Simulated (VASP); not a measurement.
Level of theory: r2SCAN meta-GGA, VASP's PBE PAW potentials (set 64) (plane waves; VASP 6.6.1).

The input files of a VASP run:

File POSCAR:
```
SnTe
27.9713140
  0.1847349302   0.0000000000   0.0000000000
 -0.0923674651   0.1599851244   0.0000000000
  0.0000000000   0.0000000000   0.5000000052
Sn Te
1 1
Cart
  0.0923675575   0.0533283215   0.2500000026
 -0.0000000924   0.1066568029   0.2500000026
```

File KPOINTS_OPT:
```
k-points along high-symmetry lines
20
Line-mode
Reciprocal
  0.000000   0.000000   0.000000 ! GAMMA
  0.500000   0.000000   0.000000 ! M

  0.500000   0.000000   0.000000 ! M
  0.333333   0.333333   0.000000 ! K

  0.333333   0.333333   0.000000 ! K
  0.000000   0.000000   0.000000 ! GAMMA
```

**KPOINTS**
```
kpoints
0
Gamma
 7 7 1
0 0 0
```

INCAR:
```
SYSTEM = SnTe
PREC = Accurate; ENCUT = 400; LREAL = .FALSE.
LASPH = .TRUE.
EDIFF = 1E-7; NELM = 100; ALGO = Normal
LMAXMIX = 4; LMIXTAU = .TRUE.
ISMEAR = -5
METAGGA = R2SCAN
ISIF = 2
LWAVE = .FALSE.; LCHARG = .FALSE.; LORBIT = 11
NEDOS = 601
```

POTCAR, in this order: Sn_d Te (PBE.64 set). Program: vasp_std.

What VASP printed:

File OSZICAR:
```
...
DAV:  17    -0.493976205300E+02   -0.62214E-02   -0.83796E-03   224   0.782E-01    0.456E-01
DAV:  18    -0.494066604132E+02   -0.90399E-02   -0.24669E-01   242   0.117E+00    0.485E-01
DAV:  19    -0.494163261601E+02   -0.96657E-02   -0.22293E-02   248   0.112E+00    0.764E-01
DAV:  20    -0.494080174706E+02    0.83087E-02   -0.38819E-03   230   0.559E-01    0.717E-01
DAV:  21    -0.494068474351E+02    0.11700E-02   -0.15766E-04   236   0.124E-01    0.727E-01
DAV:  22    -0.494085996995E+02   -0.17523E-02   -0.11850E-02   236   0.735E-01    0.491E-01
DAV:  23    -0.493965571494E+02    0.12043E-01   -0.34568E-02   224   0.114E+00    0.378E-01
DAV:  24    -0.493950262384E+02    0.15309E-02   -0.21961E-03   248   0.337E-01    0.409E-01
DAV:  25    -0.493852147627E+02    0.98115E-02   -0.22278E-03   236   0.348E-01    0.421E-01
DAV:  26    -0.493823157728E+02    0.28990E-02   -0.72579E-04   236   0.195E-01    0.397E-01
DAV:  27    -0.493736002908E+02    0.87155E-02   -0.11951E-03   230   0.283E-01    0.306E-01
DAV:  28    -0.493921088255E+02   -0.18509E-01   -0.52649E-03   236   0.506E-01    0.283E-01
DAV:  29    -0.493911884146E+02    0.92041E-03   -0.55730E-04   266   0.193E-01    0.264E-01
DAV:  30    -0.493941627541E+02   -0.29743E-02   -0.23661E-03   224   0.295E-01    0.196E-01
DAV:  31    -0.493969922761E+02   -0.28295E-02   -0.25588E-03   224   0.291E-01    0.142E-01
DAV:  32    -0.493961207197E+02    0.87156E-03   -0.41518E-04   230   0.136E-01    0.126E-01
DAV:  33    -0.493982906535E+02   -0.21699E-02   -0.90437E-04   224   0.174E-01    0.873E-02
DAV:  34    -0.493993005594E+02   -0.10099E-02   -0.18403E-02   238   0.119E-01    0.542E-01
DAV:  35    -0.493986916735E+02    0.60889E-03   -0.42430E-02   224   0.526E-01    0.136E-01
DAV:  36    -0.493989592646E+02   -0.26759E-03   -0.91024E-03   224   0.468E-01    0.517E-01
DAV:  37    -0.494004312511E+02   -0.14720E-02   -0.37493E-02   224   0.311E-01    0.146E-01
DAV:  38    -0.493996757144E+02    0.75554E-03   -0.72249E-04   224   0.194E-01    0.126E-01
DAV:  39    -0.493999626464E+02   -0.28693E-03   -0.10038E-04   254   0.827E-02    0.127E-01
DAV:  40    -0.493998492579E+02    0.11339E-03   -0.11415E-04   230   0.754E-02    0.111E-01
DAV:  41    -0.494008835748E+02   -0.10343E-02   -0.13928E-02   230   0.919E-02    0.516E-01
DAV:  42    -0.494000063509E+02    0.87722E-03   -0.40033E-02   224   0.286E-01    0.143E-01
DAV:  43    -0.493995381983E+02    0.46815E-03   -0.78679E-04   224   0.243E-01    0.110E-01
DAV:  44    -0.493997888610E+02   -0.25066E-03   -0.41115E-04   224   0.131E-01    0.104E-01
DAV:  45    -0.494000355190E+02   -0.24666E-03   -0.35397E-03   242   0.358E-02    0.506E-01
DAV:  46    -0.494001625255E+02   -0.12701E-03   -0.40014E-02   224   0.283E-01    0.147E-01
DAV:  47    -0.493998645019E+02    0.29802E-03   -0.97164E-04   224   0.231E-01    0.113E-01
DAV:  48    -0.493998478758E+02    0.16626E-04   -0.16426E-04   224   0.873E-02    0.105E-01
DAV:  49    -0.493998305757E+02    0.17300E-04   -0.77828E-06   242   0.178E-02    0.103E-01
DAV:  50    -0.493997654644E+02    0.65111E-04   -0.86124E-06   248   0.179E-02    0.995E-02
DAV:  51    -0.493998952583E+02   -0.12979E-03   -0.10473E-03   224   0.326E-02    0.506E-01
DAV:  52    -0.494005218043E+02   -0.62655E-03   -0.40534E-02   236   0.183E-01    0.155E-01
DAV:  53    -0.494000287018E+02    0.49310E-03   -0.33058E-04   248   0.145E-01    0.126E-01
DAV:  54    -0.493999726284E+02    0.56073E-04   -0.17669E-04   230   0.909E-02    0.111E-01
DAV:  55    -0.493998655022E+02    0.10713E-03   -0.37174E-05   248   0.367E-02    0.103E-01
DAV:  56    -0.493998449500E+02    0.20552E-04   -0.51553E-06   236   0.164E-02    0.100E-01
DAV:  57    -0.494000146791E+02   -0.16973E-03   -0.24062E-03   236   0.168E-02    0.507E-01
DAV:  58    -0.494009516674E+02   -0.93699E-03   -0.55772E-02   236   0.222E-01    0.175E-01
DAV:  59    -0.494000826790E+02    0.86899E-03   -0.75532E-04   248   0.171E-01    0.130E-01
DAV:  60    -0.493999638111E+02    0.11887E-03   -0.18249E-04   230   0.840E-02    0.112E-01
DAV:  61    -0.493998832593E+02    0.80552E-04   -0.24809E-05   248   0.360E-02    0.105E-01
DAV:  62    -0.493998501382E+02    0.33121E-04   -0.50485E-06   236   0.146E-02    0.102E-01
DAV:  63    -0.493999597362E+02   -0.10960E-03   -0.17471E-03   236   0.171E-02    0.505E-01
DAV:  64    -0.494010450558E+02   -0.10853E-02   -0.59399E-02   236   0.229E-01    0.179E-01
DAV:  65    -0.494003214608E+02    0.72359E-03   -0.55011E-04   230   0.156E-01    0.140E-01
DAV:  66    -0.494000267314E+02    0.29473E-03   -0.19595E-04   236   0.697E-02    0.116E-01
DAV:  67    -0.493999181752E+02    0.10856E-03   -0.32542E-05   248   0.331E-02    0.108E-01
DAV:  68    -0.493998722403E+02    0.45935E-04   -0.85279E-06   224   0.215E-02    0.104E-01
DAV:  69    -0.493998434047E+02    0.28836E-04   -0.38481E-04   224   0.228E-02    0.504E-01
DAV:  70    -0.494010238930E+02   -0.11805E-02   -0.58361E-02   236   0.226E-01    0.178E-01
DAV:  71    -0.494003135973E+02    0.71030E-03   -0.54047E-04   236   0.153E-01    0.138E-01
DAV:  72    -0.494001069315E+02    0.20667E-03   -0.11259E-04   248   0.538E-02    0.122E-01
DAV:  73    -0.493999906089E+02    0.11632E-03   -0.27434E-05   264   0.287E-02    0.113E-01
DAV:  74    -0.493998637450E+02    0.12686E-03   -0.32683E-05   248   0.290E-02    0.102E-01
DAV:  75    -0.494000688102E+02   -0.20507E-03   -0.30538E-03   256   0.259E-02    0.508E-01
DAV:  76    -0.494012015225E+02   -0.11327E-02   -0.66413E-02   248   0.266E-01    0.190E-01
DAV:  77    -0.494002795769E+02    0.92195E-03   -0.85910E-04   236   0.184E-01    0.139E-01
DAV:  78    -0.493999788652E+02    0.30071E-03   -0.27606E-04   248   0.878E-02    0.113E-01
DAV:  79    -0.493998369733E+02    0.14189E-03   -0.59500E-05   264   0.436E-02    0.101E-01
DAV:  80    -0.494001618344E+02   -0.32486E-03   -0.42215E-03   254   0.258E-02    0.510E-01
DAV:  81    -0.494015604707E+02   -0.13986E-02   -0.78036E-02   248   0.306E-01    0.205E-01
DAV:  82    -0.494002348339E+02    0.13256E-02   -0.15103E-03   236   0.230E-01    0.136E-01
DAV:  83    -0.493998778499E+02    0.35698E-03   -0.40532E-04   248   0.102E-01    0.104E-01
DAV:  84    -0.494000063068E+02   -0.12846E-03   -0.23771E-03   248   0.408E-02    0.507E-01
DAV:  85    -0.494016256188E+02   -0.16193E-02   -0.79380E-02   248   0.302E-01    0.207E-01
DAV:  86    -0.494001884621E+02    0.14372E-02   -0.17372E-03   236   0.241E-01    0.132E-01
DAV:  87    -0.493998901785E+02    0.29828E-03   -0.33869E-04   248   0.931E-02    0.105E-01
DAV:  88    -0.493999415658E+02   -0.51387E-04   -0.16133E-03   256   0.341E-02    0.505E-01
DAV:  89    -0.494018030164E+02   -0.18615E-02   -0.85914E-02   248   0.321E-01    0.216E-01
DAV:  90    -0.494002479868E+02    0.15550E-02   -0.19317E-03   236   0.256E-01    0.137E-01
DAV:  91    -0.494000598727E+02    0.18811E-03   -0.21357E-04   248   0.760E-02    0.118E-01
DAV:  92    -0.494001200239E+02   -0.60151E-04   -0.97684E-06   248   0.219E-02    0.122E-01
DAV:  93    -0.494001260960E+02   -0.60722E-05   -0.52249E-07   236   0.566E-03    0.123E-01
DAV:  94    -0.493999571154E+02    0.16898E-03   -0.45505E-05   248   0.330E-02    0.110E-01
DAV:  95    -0.493999061680E+02    0.50947E-04   -0.11037E-05   256   0.175E-02    0.105E-01
DAV:  96    -0.493998374436E+02    0.68724E-04   -0.10258E-05   242   0.157E-02    0.993E-02
DAV:  97    -0.493998374900E+02   -0.46444E-07   -0.98579E-07   224   0.667E-03
   1 F= -.49399837E+02 E0= -.49399837E+02  d E =0.000000E+00
       N       E                     dE             ncg
       N       E                     dE             ncg
       N       E                     dE             ncg
       N       E                     dE             ncg
       N       E                     dE             ncg
       N       E                     dE             ncg
       N       E                     dE             ncg
       N       E                     dE             ncg
```

File OUTCAR:
```
------------------------ aborting loop because EDIFF is reached ----------------------------------------
  FORCE on cell =-STRESS in cart. coord.  units (eV):
  Direction    XX          YY          ZZ          XY          YZ          ZX
  --------------------------------------------------------------------------------------
  Total        0.5295195      0.5295194      0.3575781      0.0000000      0.0000000      0.0000000
  in kB        2.6233443      2.6233437      1.7715128      0.0000000      0.0000000      0.0000000
  external PRESSURE =       2.3394003 kB  Pullay stress =       0.0000000 kB
  volume of cell :      323.40
      direct lattice vectors                 reciprocal lattice vectors
     5.167278740  0.000000000  0.000000000     0.193525461  0.111731990  0.000000000
    -2.583639370  4.474994150  0.000000000     0.000000000  0.223463979  0.000000000
     0.000000000  0.000000000 13.985657145     0.000000000  0.000000000  0.071501824
 POSITION                                       TOTAL-FORCE (eV/Angst)
 -----------------------------------------------------------------------------------
      2.58364      1.49166      6.99283        -0.000000     -0.000000      0.000000
     -0.00000      2.98333      6.99283         0.000000      0.000000      0.000000
 -----------------------------------------------------------------------------------
    total drift:                               -0.000969      0.000564      0.000000
  FREE ENERGIE OF THE ION-ELECTRON SYSTEM (eV)
  ---------------------------------------------------
  free  energy   TOTEN  =       -49.3998374900 eV

  energy  without entropy=      -49.3998374900  energy(sigma->0) =      -49.39983749

 total charge

# of ion       s       p       d       tot
------------------------------------------
    1        1.363   0.735   9.958  12.056
    2        1.405   2.004   0.018   3.427
--------------------------------------------------
tot          2.768   2.739   9.976  15.483
```
(Selected blocks of OUTCAR.)

The cell holds a wide vacuum, so values per volume refer to the whole cell. For a metal the tetrahedron method with Blöchl corrections gives inexact stress and forces.

The cell is a hypothetical flat honeycomb sheet of SnTe with vacuum, not a known phase. Its forces vanish by symmetry, which doesn't show that the flat sheet is stable. The electronic loop stopped on one small energy change after wandering by about 1 meV in the steps before, so the last digits of the energy aren't converged.
